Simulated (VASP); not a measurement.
# Si (a cell with a defect) in VASP: a series of runs, part 2 of 3

VASP 6.6.1. The steps go on from the part before.

## Step 3: Single point, PBE

The input, INCAR:

```
SYSTEM = Si
ALGO = Normal
EDIFF = 1E-7
ENCUT = 520
GGA = PE
ISIF = 2
ISMEAR = -1
LASPH = .TRUE.
LCHARG = .FALSE.
LREAL = Auto
LWAVE = .FALSE.
NBANDS = 163
NELECT = 250.0
NELM = 60
PREC = Accurate
SIGMA = 0.02
```

The input, KPOINTS:

```
k-points
0
G
  1 1 1
  0 0 0
```

The input, POSCAR:

```
Si
1.0
   10.8600000000      0.0000000000      0.0000000000
    0.0000000000     10.8600000000      0.0000000000
    0.0000000000      0.0000000000     10.8600000000
Si
63
Direct
    0.4993918969      0.0014514733      0.0004886740
    0.6251330571      0.1249519337      0.1248085635
    0.7499342541      0.2501247698     -0.0003186924
    0.8751178637      0.3749337937      0.1247845304
    0.7495108656     -0.0001891344      0.2498733886
    0.8767054328      0.1234243094      0.3727451197
    0.0002099448     -0.0001830571     -0.0009680479
    0.1230813996      0.1234609576      0.1261846225
    0.2515955801      0.2492562615      0.0004764273
    0.3751335175      0.3749776243      0.1247577348
    0.5002549724      0.4998084715     -0.0003420810
    0.6250728361      0.6249429098      0.1248174033
    0.7508321363      0.7484665746      0.0005551565
    0.8766821363      0.8769162063      0.1262614180
    0.2503309392      0.0001707182      0.2494782689
    0.3736240331      0.1234330571      0.3767781768
    0.4993953039      0.2492496317      0.2482981584
    0.6251514733      0.3749488950      0.3747833333
    0.7509158379      0.5007246777      0.2483266114
    0.8766715470      0.6265272560      0.3768385820
    0.5008011971     -0.0002570902      0.4995697053
    0.6250740331      0.1248973297      0.6247120626
    0.7508835175      0.2491651934      0.5012315838
    0.8751627993      0.3749652855      0.6246719153
    0.7508465009      0.0014461326      0.7490344383
    0.8750477901      0.1250033149      0.8748234807
   -0.0013846225      0.5007074586      0.0005204420
    0.1270990792      0.6264656538      0.1263394107
    0.2498906998      0.7500837017     -0.0009000921
    0.3736301105      0.8729160221      0.1261958564
    0.0002725599      0.2506405157      0.2498757827
    0.1251478821      0.3749256906      0.3747465009
    0.2500107735      0.4992684162      0.2499035912
    0.3736174954      0.6264754144      0.3727634438
    0.5007824125      0.7501245856      0.2499166667
    0.6251865562      0.8749294659      0.3747407919
    0.0001856354     -0.0001951197      0.4996061694
    0.1270919890      0.1232919890      0.6232023020
    0.2499092081      0.2505190608      0.4996285451
    0.3750783610      0.3748035912      0.6247284530
    0.4993510129      0.5006224678      0.5012800184
    0.6251334254      0.6248879374      0.6247764273
    0.7494381215      0.7500729282      0.4996821363
    0.8766538674      0.8729685083      0.6231945672
    0.2500022099     -0.0002431860      0.7504455801
    0.3750930939      0.1249485267      0.8747538674
    0.5002352670      0.2500278085      0.7498685083
    0.6250802026      0.3749415285      0.8747393186
    0.7500340700      0.4997714549      0.7498907919
    0.8750994475      0.6249765193      0.8747691529
    0.0001510129      0.7500373849      0.2498403315
    0.0002927256      0.4992730203      0.4995727440
    0.1230742173      0.6263702578      0.6233108656
    0.2502437385      0.7497542357      0.4999728361
    0.3736581952      0.8769154696      0.6232587477
   -0.0013967772      0.2491586556      0.7489682320
    0.1250618785      0.3749293738      0.8747502762
    0.2516417127      0.5005944751      0.7490667587
    0.3750709945      0.6249090239      0.8748762431
    0.4993778085      0.7483877532      0.7491013812
    0.6251203499      0.8749325046      0.8747820442
    0.0002196133      0.7500903315      0.7504250460
    0.1250744936      0.8749434622      0.8747226519
```

Potentials or basis: VASP PAW PBE potentials, release 64 (Si).

The run is started by

```console
cat potpaw_PBE.64/Si/POTCAR > POTCAR
mpirun -np 1 vasp_gam > vasp.out
```

OUTCAR:

```text
SYSTEM = Si
   EDIFF = 1E-7
   ENCUT = 520
   GGA = PE
   ISIF = 2
   ISMEAR = -1
   LASPH = .TRUE.
   LREAL = Auto
   NELECT = 250.0
   NELM = 60
   PREC = Accurate

 ion  position               nearest neighbor table
   1  0.499  0.001  0.000-  46 2.34   2 2.34  61 2.37  30 2.38
   2  0.625  0.125  0.125-  17 2.34   1 2.34   5 2.35   3 2.35
   3  0.750  0.250  1.000-  48 2.35  26 2.35   4 2.35   2 2.35
   4  0.875  0.375  0.125-  19 2.34  27 2.34  31 2.35   3 2.35
   5  0.750  1.000  0.250-  14 2.34   6 2.34  36 2.35   2 2.35
   6  0.877  0.123  0.373-  31 2.34   5 2.34  37 2.34  23 2.38
   7  0.000  1.000  0.999-  14 2.34   8 2.34  63 2.35  26 2.35
[... 492 lines left out ...]
  Total       -1.8902651     -1.8949229     -1.8927181      0.0165635     -0.0418868      0.0123552
  in kB       -2.3645245     -2.3703509     -2.3675930      0.0207193     -0.0523960      0.0154551
  external PRESSURE =      -2.3674895 kB  Pullay stress =       0.0000000 kB

 VOLUME and BASIS-vectors are now :
 -----------------------------------------------------------------------------
  energy-cutoff  :      520.00
  volume of cell :     1280.82
      direct lattice vectors                 reciprocal lattice vectors
    10.860000000  0.000000000  0.000000000     0.092081031  0.000000000  0.000000000
     0.000000000 10.860000000  0.000000000     0.000000000  0.092081031  0.000000000
     0.000000000  0.000000000 10.860000000     0.000000000  0.000000000  0.092081031

 POSITION                                       TOTAL-FORCE (eV/Angst)
 -----------------------------------------------------------------------------------
      5.42340      0.01576      0.00531         0.001904      0.000675     -0.000446
      6.78895      1.35698      1.35542         0.002717     -0.002157      0.001185
      8.14429      2.71636     10.85654        -0.002428      0.001886     -0.006903
      9.50378      4.07178      1.35516        -0.000902     -0.000005      0.002177
      8.13969     10.85795      2.71363        -0.004618     -0.000849     -0.001397
      9.52102      1.34039      4.04801        -0.000790     -0.002167     -0.004283
[... 55 lines left out ...]
      0.00239      8.14598      8.14962         0.000361     -0.002436      0.002602
      1.35831      9.50189      9.49949         0.001182      0.000332      0.004031
 -----------------------------------------------------------------------------------
    total drift:                               -0.001502      0.004968      0.018973

  FREE ENERGIE OF THE ION-ELECTRON SYSTEM (eV)
  ---------------------------------------------------
  free  energy   TOTEN  =      -344.4719797067 eV

  energy  without entropy=     -344.4719797056  energy(sigma->0) =     -344.47197971
```

OSZICAR:

```text
N       E                     dE             d eps       ncg     rms          rms(c)
DAV:   1     0.123819821557E+04    0.12382E+04   -0.10840E+05   326   0.134E+03
DAV:   2    -0.188293073850E+03   -0.14265E+04   -0.13565E+04   433   0.216E+02
DAV:   3    -0.345461606432E+03   -0.15717E+03   -0.15147E+03   404   0.626E+01
[... 11 lines left out ...]
DAV:  15    -0.344471978024E+03   -0.26730E-05   -0.11913E-05   356   0.721E-03    0.469E-03
DAV:  16    -0.344471979171E+03   -0.11475E-05   -0.27565E-06   364   0.319E-03    0.539E-03
DAV:  17    -0.344471979879E+03   -0.70729E-06   -0.12414E-06   380   0.197E-03    0.127E-03
DAV:  18    -0.344471979771E+03    0.10756E-06   -0.14703E-07   212   0.797E-04    0.130E-03
DAV:  19    -0.344471979707E+03    0.64432E-07   -0.49900E-08   196   0.444E-04
   1 F= -.34447198E+03 E0= -.34447198E+03  d E =-.114284E-08
```

Wall time 7.4 min (1 thread of Intel Xeon 6975P-C, shared host); peak memory 1 GiB.

What came out:

```
Free energy   : -344.4720 eV
Largest force : 0.013 eV/Å
```

Forces in eV/Å, atoms in the order of the input:
```
Si   0.002  0.001  0.000
Si   0.003 -0.002  0.001
Si  -0.002  0.002 -0.007
Si  -0.001  0.000  0.002
Si  -0.005 -0.001 -0.001
Si  -0.001 -0.002 -0.004
Si   0.002 -0.001 -0.001
Si  -0.003 -0.001  0.002
Si  -0.001  0.000 -0.001
Si  -0.004  0.002  0.004
Si   0.004 -0.001 -0.005
Si  -0.001  0.001  0.002
Si  -0.001 -0.002 -0.003
Si   0.000  0.007  0.002
Si   0.003  0.004 -0.005
Si  -0.001 -0.001  0.001
Si   0.001 -0.001  0.001
Si   0.000  0.002  0.001
Si  -0.003  0.000  0.001
Si   0.001  0.001 -0.004
Si   0.003  0.001  0.001
Si  -0.002  0.001  0.004
Si  -0.002  0.001  0.000
Si  -0.003  0.002  0.007
Si   0.000 -0.004 -0.001
Si   0.002 -0.003  0.000
Si   0.000 -0.001 -0.001
Si   0.002  0.003  0.003
Si   0.001 -0.001 -0.003
Si  -0.003 -0.003  0.003
Si   0.002  0.001 -0.001
Si   0.000  0.001  0.001
Si   0.000 -0.002 -0.001
Si  -0.001 -0.003 -0.002
Si   0.004 -0.002 -0.002
Si  -0.002  0.002  0.001
Si  -0.004  0.005  0.005
Si   0.001  0.000  0.002
Si   0.002  0.006 -0.002
Si  -0.002  0.003  0.004
Si   0.002  0.002 -0.003
Si   0.002  0.003  0.004
Si  -0.006 -0.001 -0.001
Si  -0.002 -0.001  0.003
Si   0.001  0.001  0.002
Si  -0.002 -0.001 -0.003
Si   0.007  0.000 -0.002
Si   0.002  0.000  0.001
Si  -0.001 -0.005 -0.003
Si  -0.001  0.000 -0.003
Si  -0.001 -0.009 -0.010
Si   0.000 -0.004  0.001
Si   0.003  0.002  0.001
Si   0.006 -0.009  0.003
Si  -0.001  0.003  0.002
Si   0.003  0.001  0.002
Si   0.000  0.000  0.001
Si  -0.003  0.001 -0.002
Si  -0.002  0.003 -0.001
Si   0.001  0.001 -0.002
Si   0.000  0.002  0.000
Si   0.000 -0.002  0.003
Si   0.001  0.000  0.004
```

Levels at points of the mesh, in eV from the Fermi level:
| k point | band 122 | band 123 | band 124 | band 125 | band 126 | band 127 | band 128 | band 129 |
| --- | --- | --- | --- | --- | --- | --- | --- | --- |
| (0.00, 0.00, 0.00) | -1.33 | -0.45 | -0.45 | -0.45 | 0.45 | 0.45 | 0.45 | 0.66 |

Caveat: the k points lie up to 0.58 Å⁻¹ apart; the cell carries a net charge on a neutralising background, which shifts energy and pressure; the cell is charged against a uniform background, so pressure and absolute levels hang on convention.

## Step 4: Single point, PBE

The input, INCAR:

```
SYSTEM = Si
PREC = Accurate ; ENCUT = 520
EDIFF = 1E-7 ; ISMEAR = -1
SIGMA = 0.02 ; LREAL = Auto
LASPH = .True. ; NELM = 100
ALGO = Normal ; ISIF = 2
LWAVE = .False. ; LCHARG = .True.
GGA = PE ; LELF = .True.
LVHAR = .True. ; NBANDS = 163
NELECT = 250.0
```

The input, KPOINTS:

```
Automatic mesh
0
Gamma
  1 1 1
  0 0 0
```

The input, POSCAR:

```
Si
1.0
   10.8600000000      0.0000000000      0.0000000000
    0.0000000000     10.8600000000      0.0000000000
    0.0000000000      0.0000000000     10.8600000000
Si
63
Direct
    0.4993918812      0.0014514605      0.0004886410
    0.6251331042      0.1249519193      0.1248085257
    0.7499342825      0.2501247379     -0.0003187113
    0.8751178261      0.3749338172      0.1247845342
    0.7495108466     -0.0001890991      0.2498733917
    0.8767054425      0.1234242988      0.3727451343
    0.0002099299     -0.0001830599     -0.0009680771
    0.1230813969      0.1234609186      0.1261846640
    0.2515956106      0.2492562400      0.0004764237
    0.3751334992      0.3749776457      0.1247577522
    0.5002549579      0.4998084696     -0.0003420778
    0.6250728163      0.6249428991      0.1248173967
    0.7508321595      0.7484665563      0.0005551638
    0.8766821415      0.8769162332      0.1262614637
    0.2503309840      0.0001707416      0.2494782384
    0.3736240455      0.1234330443      0.3767781633
    0.4993953338      0.2492496343      0.2482981459
    0.6251514436      0.3749488751      0.3747833389
    0.7509158802      0.5007246787      0.2483265996
    0.8766715763      0.6265272164      0.3768385592
    0.5008012034     -0.0002570486      0.4995696676
    0.6250739867      0.1248973532      0.6247120210
    0.7508834975      0.2491652048      0.5012315581
    0.8751627561      0.3749653093      0.6246719168
    0.7508464718      0.0014461679      0.7490344586
    0.8750478319      0.1250033481      0.8748235238
   -0.0013846364      0.5007074372      0.0005203967
    0.1270991250      0.6264656671      0.1263393785
    0.2498906745      0.7500836635     -0.0009001190
    0.3736301252      0.8729160631      0.1261958801
    0.0002725341      0.2506405615      0.2498758107
    0.1251478985      0.3749257342      0.3747465068
    0.2500108042      0.4992683943      0.2499035833
    0.3736174546      0.6264753724      0.3727634725
    0.5007824013      0.7501246134      0.2499166667
    0.6251865799      0.8749294670      0.3747407691
    0.0001856554     -0.0001951483      0.4996061902
    0.1270920093      0.1232920221      0.6232022879
    0.2499092292      0.2505190754      0.4996285372
    0.3750783367      0.3748035480      0.6247284405
    0.4993509787      0.5006224441      0.5012800308
    0.6251333983      0.6248879099      0.6247764074
    0.7494380765      0.7500728953      0.4996821020
    0.8766538521      0.8729685300      0.6231945750
    0.2500021973     -0.0002431491      0.7504455907
    0.3750931267      0.1249485698      0.8747538428
    0.5002352668      0.2500277882      0.7498685179
    0.6250802232      0.3749415514      0.8747393058
    0.7500340498      0.4997714901      0.7498907539
    0.8750994057      0.6249765360      0.8747691429
    0.0001510207      0.7500374317      0.2498403001
    0.0002927394      0.4992730645      0.4995727133
    0.1230742166      0.6263702258      0.6233108717
    0.2502437791      0.7497542594      0.4999728574
    0.3736581656      0.8769155066      0.6232587296
   -0.0013967639      0.2491586963      0.7489682226
    0.1250619211      0.3749294090      0.8747502415
    0.2516417007      0.5005944999      0.7490667549
    0.3750710229      0.6249090271      0.8748761996
    0.4993778030      0.7483877579      0.7491013998
    0.6251203803      0.8749324621      0.8747820089
    0.0002196389      0.7500903733      0.7504250264
    0.1250745036      0.8749434875      0.8747226878
```

The run is started by

```console
cat potpaw_PBE.64/Si/POTCAR > POTCAR
mpirun -np 1 vasp_gam > vasp.out
```

It took 3.9 min on 1 thread of Intel Xeon 6975P-C (Granite Rapids), shared host; peak memory 1 GiB.

Results (log left out):

- Free energy: -344.4720 eV
- Largest force: 0.013 eV/Å

Forces in eV/Å, atoms in the order of the input:
```
Si   0.002  0.001  0.000
Si   0.003 -0.002  0.001
Si  -0.002  0.002 -0.007
Si  -0.001  0.000  0.002
Si  -0.005 -0.001 -0.001
Si  -0.001 -0.002 -0.004
Si   0.002 -0.001 -0.001
Si  -0.003 -0.001  0.002
Si  -0.001  0.000 -0.001
Si  -0.004  0.002  0.004
Si   0.004 -0.001 -0.005
Si  -0.001  0.001  0.002
Si  -0.001 -0.002 -0.003
Si   0.000  0.007  0.002
Si   0.003  0.004 -0.005
Si  -0.001 -0.001  0.001
Si   0.001 -0.001  0.001
Si   0.000  0.002  0.001
Si  -0.003  0.000  0.001
Si   0.001  0.001 -0.004
Si   0.003  0.001  0.001
Si  -0.002  0.001  0.004
Si  -0.002  0.001  0.000
Si  -0.003  0.002  0.007
Si   0.000 -0.004 -0.001
Si   0.002 -0.003  0.000
Si   0.000 -0.001 -0.001
Si   0.002  0.003  0.003
Si   0.001 -0.001 -0.003
Si  -0.003 -0.003  0.003
Si   0.002  0.001 -0.001
Si   0.000  0.001  0.001
Si   0.000 -0.002 -0.001
Si  -0.001 -0.003 -0.002
Si   0.004 -0.002 -0.002
Si  -0.002  0.002  0.001
Si  -0.004  0.005  0.005
Si   0.001  0.000  0.002
Si   0.002  0.006 -0.002
Si  -0.002  0.003  0.004
Si   0.002  0.002 -0.003
Si   0.002  0.003  0.004
Si  -0.006 -0.001 -0.001
Si  -0.002 -0.001  0.003
Si   0.001  0.001  0.002
Si  -0.002 -0.001 -0.003
Si   0.007  0.000 -0.002
Si   0.002  0.000  0.001
Si  -0.001 -0.005 -0.003
Si  -0.001  0.000 -0.003
Si  -0.001 -0.009 -0.010
Si   0.000 -0.004  0.001
Si   0.003  0.002  0.001
Si   0.006 -0.009  0.003
Si  -0.001  0.003  0.002
Si   0.003  0.001  0.002
Si   0.000  0.000  0.001
Si  -0.003  0.001 -0.002
Si  -0.002  0.003 -0.001
Si   0.001  0.001 -0.002
Si   0.000  0.002  0.000
Si   0.000 -0.002  0.003
Si   0.001  0.000  0.004
```

Levels at points of the mesh, in eV from the Fermi level:
| k point | band 122 | band 123 | band 124 | band 125 | band 126 | band 127 | band 128 | band 129 |
| --- | --- | --- | --- | --- | --- | --- | --- | --- |
| (0.00, 0.00, 0.00) | -1.33 | -0.45 | -0.45 | -0.45 | 0.45 | 0.45 | 0.45 | 0.66 |

Caveat: the k points lie up to 0.58 Å⁻¹ apart; the cell carries a net charge on a neutralising background, which shifts energy and pressure; the cell is charged against a uniform background, so pressure and absolute levels hang on convention.

[end of part 2 of 3]
